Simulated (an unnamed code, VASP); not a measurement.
# In2S in two plane-wave programs, part 2 of 2

Wanted: the spread between two codes on one cell, functional and k mesh. The cell is generated by rule, not measured, and may not be a known phase. The cell is taken from a series of runs on this material, whose earlier steps may have relaxed, scaled, displaced or heated it; both programs get it as it stands.

VASP 6.6.1 and the unnamed code.

So far: Starting point; the unnamed code: zone-centre phonons, PBEsol.

## (3) VASP: zone-centre phonons, PBEsol

Level of this step: PBEsol; plane waves and PAW (S, In_d); invented cell (VASP).

The same cell, functional, mesh and smearing now go to VASP, with its own data sets.

Lines of VASP's logs that name or quote its potential files are left out.

INCAR

```
SYSTEM = In2S
PREC = Accurate
ENCUT = 500
EDIFF = 1E-08
NELM = 120
ISMEAR = 1
SIGMA = 0.2
LREAL = .FALSE.
ALGO = Normal
GGA = PS
NBANDS = 39
LORBIT = 11
LWAVE = .FALSE.
LCHARG = .FALSE.
ISIF = 2
IBRION = 8
LASPH = .TRUE.
GGA_COMPAT = .FALSE.
KPAR = 2
```

POSCAR

```
In2S
1.0
    6.2898146533      0.0000000000      0.0000000000
    0.0000000000      6.2898146533      0.0000000000
    0.0000000000      0.0000000000      6.2898146533
S In
2 4
Direct
    1.0000000000      0.0000000000      1.0000000000
    0.5000000000      0.5000000000      0.5000000000
    0.2500000000      0.2500000000      0.2500000000
    0.7500000000      0.7500000000      0.2500000000
    0.7500000000      0.2500000000      0.7500000000
    0.2500000000      0.7500000000      0.7500000000
```

KPOINTS

```
Automatic mesh
0
Gamma
6 6 6
0 0 0
```

Potentials, in the order of the species: S and In_d (PBE family, release 64).

On the command line:

```bash
> mpirun -np 2 vasp_std
```

Numbers of over 12 decimals in the logs are rounded to 6 here.

The program printed:

```text
[banner, memory and clock lines left out]
running    2 mpi-ranks, on    1 nodes
 distrk:  each k-point on    1 cores,    2 groups
 distr:  one band on    1 cores,    1 groups

 POSCAR found type information on POSCAR S In
 POSCAR found :  2 types and       6 ions
|                                                                             |
|               ----> ADVICE to this user running VASP <----                  |
|                                                                             |
|     You enforced a specific xc type in the INCAR file but a different       |
|     [... a line on the potential file left out ...]
|     I HOPE YOU KNOW WHAT YOU ARE DOING!                                     |
|                                                                             |

 LDA part: xc-table for (Slater+PW92), standard interpolation
 POSCAR, INCAR and KPOINTS ok, starting setup
 FFT: planning ... GRIDC
 FFT: planning ... GRID_SOFT
 FFT: planning ... GRID
 WAVECAR not read
 entering main loop
       N       E                     dE             d eps       ncg     rms          rms(c)
DAV:   1     0.591758371629E+03    0.59176E+03   -0.27994E+04  1560   0.168E+03
DAV:   2     0.589398577246E+02   -0.53282E+03   -0.51967E+03  1567   0.440E+02
DAV:   3    -0.149356865220E+02   -0.73876E+02   -0.69851E+02  2000   0.176E+02
DAV:   4    -0.198872704719E+02   -0.49516E+01   -0.48847E+01  1819   0.467E+01
DAV:   5    -0.201054864126E+02   -0.21822E+00   -0.21811E+00  2184   0.898E+00    0.115E+01
DAV:   6    -0.177730788499E+02    0.23324E+01   -0.51266E+00  2251   0.167E+01    0.718E+00
DAV:   7    -0.178727864293E+02   -0.99708E-01   -0.15032E+00  1770   0.414E+00    0.291E+00
DAV:   8    -0.178460054047E+02    0.26781E-01   -0.18078E-01  2362   0.215E+00    0.102E+00
DAV:   9    -0.178372807236E+02    0.87247E-02   -0.95922E-02  2065   0.178E+00    0.603E-01
DAV:  10    -0.178316285162E+02    0.56522E-02   -0.30565E-02  2158   0.108E+00    0.235E-01
DAV:  11    -0.178319849763E+02   -0.35646E-03   -0.73087E-03  1984   0.319E-01    0.232E-01
DAV:  12    -0.178298725764E+02    0.21124E-02   -0.48691E-03  2112   0.339E-01    0.510E-02
DAV:  13    -0.178299869903E+02   -0.11441E-03   -0.10079E-03  1714   0.135E-01    0.511E-02
DAV:  14    -0.178299978335E+02   -0.10843E-04   -0.63603E-05  2507   0.330E-02    0.653E-02
DAV:  15    -0.178299976792E+02    0.15425E-06   -0.10794E-04  1941   0.459E-02    0.362E-02
DAV:  16    -0.178299860035E+02    0.11676E-04   -0.27057E-05  2100   0.267E-02    0.270E-02
DAV:  17    -0.178299859614E+02    0.42091E-07   -0.33279E-06  1826   0.727E-03    0.190E-02
DAV:  18    -0.178299858205E+02    0.14092E-06   -0.26439E-07  2054   0.363E-03    0.136E-02
DAV:  19    -0.178299853241E+02    0.49637E-06   -0.22143E-07  1635   0.319E-03    0.984E-03
DAV:  20    -0.178299851944E+02    0.12973E-06   -0.13792E-07  1798   0.185E-03    0.822E-03
DAV:  21    -0.178299849737E+02    0.22073E-06   -0.22443E-08  1250   0.161E-03    0.423E-03
DAV:  22    -0.178299848765E+02    0.97218E-07   -0.21871E-08  1240   0.880E-04    0.258E-03
DAV:  23    -0.178299848575E+02    0.19005E-07   -0.50551E-09   983   0.591E-04    0.195E-03
DAV:  24    -0.178299848657E+02   -0.82382E-08   -0.21721E-08  1249   0.682E-04
   1 F= -.17829985E+02 E0= -.17831600E+02  d E =0.484437E-02
 Linear response reoptimize wavefunctions to high precision
DAV:   1    -0.178299848408E+02    0.24876E-07   -0.19131E-09  1004   0.267E-04
DAV:   2    -0.178299848411E+02   -0.24284E-09   -0.64528E-10   997   0.176E-04
DAV:   3    -0.178299848411E+02   -0.42746E-10   -0.20175E-10   948   0.105E-04
 Linear response DOF=           2
 Linear response progress:
  Degree of freedom:   1/  2
       N       E                     dE             d eps       ncg     rms          rms(c)
RMM:   1    -0.115835791417E+00   -0.11584E+00    0.63138E-02  8189   0.125E+00
RMM:   2    -0.113983419295E+00    0.18524E-02   -0.43900E-03  6040   0.384E-01    0.169E-01
RMM:   3    -0.114694065490E+00   -0.71065E-03   -0.12869E-03  7059   0.163E-01    0.583E-02
RMM:   4    -0.115194742862E+00   -0.50068E-03   -0.37666E-04  7132   0.744E-02    0.231E-02
RMM:   5    -0.115252685388E+00   -0.57943E-04   -0.40704E-05  7466   0.249E-02    0.144E-02
RMM:   6    -0.115258701311E+00   -0.60159E-05   -0.31128E-06  7233   0.100E-02    0.407E-03
RMM:   7    -0.115289791262E+00   -0.31090E-04   -0.24060E-06  7447   0.457E-03    0.260E-03
RMM:   8    -0.115294957106E+00   -0.51658E-05    0.20657E-07  7648   0.161E-03    0.101E-03
RMM:   9    -0.115290936622E+00    0.40205E-05    0.30130E-06  7501   0.684E-04    0.451E-04
RMM:  10    -0.115290827746E+00    0.10888E-06   -0.16515E-06  7722   0.281E-04    0.157E-04
RMM:  11    -0.115291500209E+00   -0.67246E-06    0.20768E-08  7268   0.132E-04    0.418E-05
RMM:  12    -0.115291471994E+00    0.28215E-07    0.50354E-07  7727   0.471E-05    0.289E-05
RMM:  13    -0.115291422935E+00    0.49059E-07   -0.25695E-08  7742   0.207E-05    0.128E-05
RMM:  14    -0.115291372643E+00    0.50292E-07   -0.10544E-08  6550   0.132E-05    0.289E-06
RMM:  15    -0.115291374409E+00   -0.17662E-08   -0.18553E-08  7718   0.629E-06    0.160E-06
 first order change of Fermi-energy  -0.13127E-03
 force on displaced ion       1 direction 1 :   4.316   0.000   0.000
 Linear response progress:
  Degree of freedom:   2/  2
       N       E                     dE             d eps       ncg     rms          rms(c)
RMM:   1    -0.239048296858E+00   -0.23905E+00   -0.18255E-01  7786   0.307E+00
RMM:   2    -0.241771713117E+00   -0.27234E-02   -0.97708E-03  8336   0.631E-01    0.105E-01
RMM:   3    -0.242026736504E+00   -0.25502E-03   -0.15709E-03  9258   0.209E-01    0.477E-02
RMM:   4    -0.242063939275E+00   -0.37203E-04   -0.17117E-04  9315   0.747E-02    0.333E-02
RMM:   5    -0.242113683768E+00   -0.49744E-04   -0.40470E-05  9353   0.300E-02    0.128E-02
RMM:   6    -0.242130254784E+00   -0.16571E-04   -0.11946E-05  9650   0.125E-02    0.336E-03
RMM:   7    -0.242138398236E+00   -0.81435E-05   -0.60263E-06  9547   0.444E-03    0.154E-03
RMM:   8    -0.242144396628E+00   -0.59984E-05   -0.31887E-06  9676   0.190E-03    0.481E-04
RMM:   9    -0.242144261146E+00    0.13548E-06   -0.69633E-07  9769   0.802E-04    0.256E-04
RMM:  10    -0.242144454595E+00   -0.19345E-06    0.21274E-07  9697   0.424E-04    0.858E-05
RMM:  11    -0.242144206138E+00    0.24846E-06   -0.12374E-07 10293   0.217E-04    0.662E-05
RMM:  12    -0.242143847381E+00    0.35876E-06   -0.16417E-07  9956   0.118E-04    0.306E-05
RMM:  13    -0.242143962906E+00   -0.11553E-06   -0.24911E-08 10147   0.615E-05    0.138E-05
RMM:  14    -0.242143945069E+00    0.17837E-07    0.16097E-08 10342   0.317E-05    0.670E-06
RMM:  15    -0.242143952966E+00   -0.78964E-08    0.10018E-08 10237   0.181E-05    0.435E-06
 first order change of Fermi-energy   0.82279E-03
 force on displaced ion       3 direction 1 :   0.837  -1.540  -1.540
 Linear response finished
```

From OUTCAR (step 3):

```text
ion  position               nearest neighbor table
   1  0.000  0.000  0.000-   3 2.72   4 2.72   5 2.72   6 2.72
   2  0.500  0.500  0.500-   3 2.72   4 2.72   5 2.72   6 2.72
   3  0.250  0.250  0.250-   1 2.72   2 2.72
   4  0.750  0.750  0.250-   1 2.72   2 2.72
   5  0.750  0.250  0.750-   1 2.72   2 2.72
   6  0.250  0.750  0.750-   1 2.72   2 2.72

  LATTYP: Found a simple cubic cell.
 ALAT       =     6.2898146533

 Subroutine GETGRP returns: Found 48 space group operations
 (whereof 24 operations were pure point group operations)

The static configuration has the point symmetry T_d .
 The point group associated with its full space group is O_h .

 Found     20 irreducible k-points:

   k-points           NKPTS =     20   k-points in BZ     NKDIM =     20   number of bands    NBANDS=     39

   dimension x,y,z NGX =    48 NGY =   48 NGZ =   48
   dimension x,y,z NGXF=    96 NGYF=   96 NGZF=   96

   ENCUT  =  500.0 eV  36.75 Ry    6.06 a.u.  11.47 11.47 11.47*2*pi/ulx,y,z

   NELECT =      64.0000    total number of electrons

 k-points in reciprocal lattice and weights: Automatic mesh
   0.00000000  0.00000000  0.00000000       0.005
   0.16666667  0.00000000  0.00000000       0.028
   0.33333333  0.00000000  0.00000000       0.028
   0.50000000  0.00000000  0.00000000       0.014
   0.16666667  0.16666667  0.00000000       0.056
   0.33333333  0.16666667  0.00000000       0.111
   0.50000000  0.16666667  0.00000000       0.056
   0.33333333  0.33333333  0.00000000       0.056
   0.50000000  0.33333333  0.00000000       0.056
[...]
0.50000000  0.50000000  0.33333333       0.028
   0.50000000  0.50000000  0.50000000       0.005

 average (electrostatic) potential at core
       1 -88.9224       2 -88.9224       3 -98.6562       4 -98.6562       5 -98.6562
       6 -98.6562

  Total       -0.0212403     -0.0212403     -0.0212403     -0.0000000      0.0000000     -0.0000000
  in kB       -0.1367598     -0.1367598     -0.1367598     -0.0000000      0.0000000     -0.0000000
  external PRESSURE =      -0.1367598 kB  Pullay stress =       0.0000000 kB

  energy-cutoff  :      500.00
  volume of cell :      248.84
      direct lattice vectors                 reciprocal lattice vectors
     6.289814653  0.000000000  0.000000000     0.158987197  0.000000000  0.000000000
     0.000000000  6.289814653  0.000000000     0.000000000  0.158987197  0.000000000
     0.000000000  0.000000000  6.289814653     0.000000000  0.000000000  0.158987197

 POSITION                                       TOTAL-FORCE (eV/Angst)
 -----------------------------------------------------------------------------------
      0.00000      0.00000      0.00000        -0.000000      0.000000     -0.000000
      3.14491      3.14491      3.14491        -0.000000      0.000000     -0.000000
      1.57245      1.57245      1.57245         0.000000      0.000000      0.000000
      4.71736      4.71736      1.57245         0.000000     -0.000000     -0.000000
      4.71736      1.57245      4.71736        -0.000000     -0.000000      0.000000
      1.57245      4.71736      4.71736        -0.000000     -0.000000     -0.000000
 -----------------------------------------------------------------------------------
    total drift:                                0.000000     -0.000000      0.000000

 Eigenvectors and eigenvalues of the dynamical matrix
 ----------------------------------------------------

   1 f  =    3.887033 THz    24.422948 2PiTHz  129.657464 cm-1    16.075469 meV
             X         Y         Z           dx          dy          dz
      0.000000  0.000000  0.000000     0.000000   -0.000000    0.000000
      3.144907  3.144907  3.144907     0.000000   -0.000000    0.000000
      1.572454  1.572454  1.572454     0.288675    0.288675    0.288675
      4.717361  4.717361  1.572454    -0.288675   -0.288675    0.288675
      4.717361  1.572454  4.717361    -0.288675    0.288675   -0.288675
      1.572454  4.717361  4.717361     0.288675   -0.288675   -0.288675

   2 f  =    1.532832 THz     9.631069 2PiTHz   51.129781 cm-1     6.339282 meV
             X         Y         Z           dx          dy          dz
      0.000000  0.000000  0.000000     0.048373    0.049470   -0.030343
      3.144907  3.144907  3.144907     0.048373    0.049470   -0.030343
      1.572454  1.572454  1.572454    -0.103363   -0.098589   -0.445713
      4.717361  4.717361  1.572454    -0.385437   -0.380664    0.463852
      4.717361  1.572454  4.717361     0.356521    0.069017    0.014171
      1.572454  4.717361  4.717361     0.074447    0.351091    0.003968

   3 f  =    1.532832 THz     9.631069 2PiTHz   51.129781 cm-1     6.339282 meV
             X         Y         Z           dx          dy          dz
      0.000000  0.000000  0.000000     0.055417   -0.051104    0.005027
      3.144907  3.144907  3.144907     0.055417   -0.051104    0.005027
      1.572454  1.572454  1.572454     0.197608   -0.265673   -0.021548
      4.717361  4.717361  1.572454     0.244338   -0.218943    0.018544
      4.717361  1.572454  4.717361    -0.277465    0.296222   -0.496621
      1.572454  4.717361  4.717361    -0.230735    0.249492    0.493616

   4 f  =    1.532832 THz     9.631069 2PiTHz   51.129781 cm-1     6.339282 meV
             X         Y         Z           dx          dy          dz
      0.000000  0.000000  0.000000     0.017233    0.025475    0.069007
      3.144907  3.144907  3.144907     0.017233    0.025475    0.069007
      1.572454  1.572454  1.572454    -0.444312   -0.408466   -0.219138
      4.717361  4.717361  1.572454     0.197188    0.233035    0.177887
      4.717361  1.572454  4.717361    -0.207490    0.393237    0.017684
      1.572454  4.717361  4.717361     0.434010   -0.248263   -0.058935

   5 f  =    0.017000 THz     0.106816 2PiTHz    0.567071 cm-1     0.070308 meV
             X         Y         Z           dx          dy          dz
      0.000000  0.000000  0.000000    -0.128931   -0.209065    0.000121
      3.144907  3.144907  3.144907    -0.128931   -0.209065    0.000121
      1.572454  1.572454  1.572454    -0.244524   -0.398094    0.002795
      4.717361  4.717361  1.572454    -0.244522   -0.398092   -0.002334
      4.717361  1.572454  4.717361    -0.247696   -0.400048   -0.000377
      1.572454  4.717361  4.717361    -0.247695   -0.400050    0.000839

   6 f  =    0.017000 THz     0.106816 2PiTHz    0.567071 cm-1     0.070308 meV
             X         Y         Z           dx          dy          dz
      0.000000  0.000000  0.000000     0.072959   -0.044861    0.230208
      3.144907  3.144907  3.144907     0.072959   -0.044861    0.230208
      1.572454  1.572454  1.572454     0.137861   -0.087933    0.439217
      4.717361  4.717361  1.572454     0.141355   -0.084440    0.439643
      4.717361  1.572454  4.717361     0.137181   -0.083333    0.438536
      1.572454  4.717361  4.717361     0.140674   -0.086826    0.440324

   7 f  =    0.017000 THz     0.106816 2PiTHz    0.567071 cm-1     0.070308 meV
             X         Y         Z           dx          dy          dz
      0.000000  0.000000  0.000000     0.195921   -0.120875   -0.085648
      3.144907  3.144907  3.144907     0.195921   -0.120875   -0.085648
      1.572454  1.572454  1.572454     0.375548   -0.231568   -0.164058
      4.717361  4.717361  1.572454     0.374249   -0.232867   -0.162919
      4.717361  1.572454  4.717361     0.373714   -0.229894   -0.165892
      1.572454  4.717361  4.717361     0.372415   -0.228595   -0.161085

   8 f/i=    2.447410 THz    15.377529 2PiTHz   81.636804 cm-1    10.121669 meV
             X         Y         Z           dx          dy          dz
      0.000000  0.000000  0.000000     0.000000    0.000000    0.000000
      3.144907  3.144907  3.144907    -0.000000    0.000000    0.000000
      1.572454  1.572454  1.572454     0.305813   -0.387126    0.081313
      4.717361  4.717361  1.572454    -0.305813    0.387126    0.081313
      4.717361  1.572454  4.717361    -0.305813   -0.387126   -0.081313
      1.572454  4.717361  4.717361     0.305813    0.387126   -0.081313

   9 f/i=    2.447410 THz    15.377529 2PiTHz   81.636804 cm-1    10.121669 meV
             X         Y         Z           dx          dy          dz
      0.000000  0.000000  0.000000    -0.000000    0.000000    0.000000
      3.144907  3.144907  3.144907    -0.000000    0.000000    0.000000
      1.572454  1.572454  1.572454    -0.270453   -0.129616    0.400069
      4.717361  4.717361  1.572454     0.270453    0.129616    0.400069
      4.717361  1.572454  4.717361     0.270453   -0.129616   -0.400069
      1.572454  4.717361  4.717361    -0.270453    0.129616   -0.400069

  10 f/i=    2.574570 THz    16.176499 2PiTHz   85.878404 cm-1    10.647560 meV
             X         Y         Z           dx          dy          dz
      0.000000  0.000000  0.000000    -0.000000   -0.000000    0.000000
      3.144907  3.144907  3.144907     0.000000   -0.000000    0.000000
      1.572454  1.572454  1.572454    -0.196399    0.430716   -0.234317
      4.717361  4.717361  1.572454     0.428244   -0.193926    0.234317
      4.717361  1.572454  4.717361    -0.428244   -0.430716   -0.002473
      1.572454  4.717361  4.717361     0.196399    0.193926    0.002473

  11 f/i=    2.574570 THz    16.176499 2PiTHz   85.878404 cm-1    10.647560 meV
             X         Y         Z           dx          dy          dz
      0.000000  0.000000  0.000000     0.000000    0.000000    0.000000
      3.144907  3.144907  3.144907     0.000000    0.000000    0.000000
      1.572454  1.572454  1.572454    -0.350823   -0.086961    0.437784
      4.717361  4.717361  1.572454    -0.021862   -0.415922   -0.437784
      4.717361  1.572454  4.717361     0.021862    0.086961    0.065099
      1.572454  4.717361  4.717361     0.350823    0.415922   -0.065099

  12 f/i=    2.574570 THz    16.176499 2PiTHz   85.878404 cm-1    10.647560 meV
             X         Y         Z           dx          dy          dz
      0.000000  0.000000  0.000000    -0.000000   -0.000000   -0.000000
      3.144907  3.144907  3.144907    -0.000000   -0.000000   -0.000000
      1.572454  1.572454  1.572454     0.297239   -0.238581   -0.058657
      4.717361  4.717361  1.572454     0.257156   -0.198499    0.058657
      4.717361  1.572454  4.717361    -0.257156    0.238581    0.495738
      1.572454  4.717361  4.717361    -0.297239    0.198499   -0.495738

  13 f/i=    5.405999 THz    33.966894 2PiTHz  180.324718 cm-1    22.357406 meV
             X         Y         Z           dx          dy          dz
      0.000000  0.000000  0.000000    -0.175766    0.606959    0.186192
      3.144907  3.144907  3.144907    -0.175766    0.606959    0.186192
      1.572454  1.572454  1.572454     0.095281   -0.158038   -0.021862
      4.717361  4.717361  1.572454     0.072121   -0.181197   -0.075496
      4.717361  1.572454  4.717361     0.019785   -0.159335   -0.097358
      1.572454  4.717361  4.717361    -0.003374   -0.136175   -0.000000
    [... 43 further lines ...]
      4.717361  1.572454  4.717361     0.000000    0.000000    0.000000
      1.572454  4.717361  4.717361     0.000000    0.000000    0.000000

 ELASTIC MODULI CONTR FROM IONIC RELAXATION (kBar)
 Direction    XX          YY          ZZ          XY          YZ          ZX
 --------------------------------------------------------------------------------
 XX          -0.0000     -0.0000     -0.0000     -0.0000     -0.0000      0.0000
 YY          -0.0000     -0.0000     -0.0000     -0.0000     -0.0000      0.0000
 ZZ          -0.0000     -0.0000     -0.0000     -0.0000     -0.0000     -0.0000
 XY          -0.0000     -0.0000     -0.0000     -0.0000      0.0000     -0.0000
 YZ          -0.0000     -0.0000     -0.0000      0.0000      0.0000      0.0000
 ZX           0.0000     -0.0000     -0.0000     -0.0000      0.0000     -0.0000
 --------------------------------------------------------------------------------
```

The k-mesh is coarse for a metal.

## (4) Side by side

Known differences besides the potentials themselves: VASP's run holds the zone centre alone; the cutoff is 420 eV in the unnamed code and 500 eV in VASP; the unnamed code makes its cores anew for this functional, VASP keeps those of its PBE data sets. Total energies have different zeros and are not compared.

Both answers:

```csv
quantity,unnamed code,VASP,difference
"optical mode 1 to 3 (imaginary, printed as negative) (cm⁻¹)",-220.1,-212.2,-8.0
"optical mode 4 to 6 (imaginary, printed as negative) (cm⁻¹)",-189.9,-180.3,-9.6
"optical mode 7 to 9 (imaginary, printed as negative) (cm⁻¹)",-89.2,-85.9,-3.4
"optical mode 10 to 11 (imaginary, printed as negative) (cm⁻¹)",-84.8,-81.6,-3.1
optical mode 12 to 14 (cm⁻¹),47.9,51.1,-3.2
optical mode 15 (cm⁻¹),128.0,129.7,-1.27 %
```

Modes are paired by rising frequency, not by their patterns, so a pair may set unlike modes beside each other; they are those without the splitting of longitudinal modes.

## (5) Summary of results

| Property | Result |
| --- | --- |
| r.m.s. difference of the optical zone-centre modes, each program's sorted by frequency (zone-centre phonons, PBEsol) | 6.1 cm⁻¹ |
| difference in optical mode 15 (zone-centre phonons, PBEsol) | -1.3 % |

The r.m.s. difference of the optical zone-centre modes, each program's sorted by frequency is 6.1 cm⁻¹ (zone-centre phonons, PBEsol). Among the rows given in per cent, the largest difference of the zone-centre phonons, PBEsol pair is in optical mode 15, -1.3 %. Such differences can come from data sets, numerical settings and the points named under the comparisons, not from the functional's error against experiment.

[Lines on the potential files, build, host, timing and source positions are cut from VASP's logs without a mark.]

[Logs are printed without paths, hosts, clocks, repeated set-up lines and the standing remarks that a program may print on its own settings, such as how far it seeks lower states.]

[Hosts, paths, dates, database ids (printed as entryN), source tags and the programs' standing remarks are cut or masked in the printed files.]

[VASP runs that did not converge can be left out without a line of their own.]
